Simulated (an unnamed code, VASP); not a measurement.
## Two plane-wave programs on NbTe2

```
Nb Te
1.0
     3.45043    0.00000    0.00000
    -1.72522    2.98816    0.00000
     0.00000    0.00000   32.00000
Nb Te
1 2
Direct
  0.00000 0.00000 0.50000
  0.33333 0.66667 0.55864
  0.66667 0.33333 0.44136
```

Change from the starting cell: biaxial strain -0.040, atoms relaxed.

Alike in both runs: task relaxation of the atoms; functional PBE; dispersion D3(BJ); k mesh 15 × 15 × 1; occupations gaussian, width 0.1 eV; no spin polarisation.

|  | VASP | unnamed code |
| --- | --- | --- |
| version | VASP 6.6.1 | unnamed code |
| potentials or method | VASP PAW PBE potentials, release 64 (Nb_sv, Te) | scalar-relativistic, plane waves, PAW |
| plane-wave cutoff (eV) | 520 | 420 |
| valence electrons in the cell | 25 | 45 |

|  | VASP | unnamed code | unnamed code less VASP |
| --- | --- | --- | --- |
| gap on the k mesh at the Fermi level, each at its own relaxed structure (eV) | none | none | - |
| energy change over the relaxation (meV/atom) | -16 | -17 | -0.5 |
| work function, face that differs most (eV) | 4.45 | 4.45 | +0.001 |

A gap of «none» marks a metal or a gap that the smearing closes. The two sets of potentials don't hold the same shells in valence. The unnamed code warned: «stress_scf_threshold_loose».

Spin-orbit coupling is left out, which matters for the levels of Te.
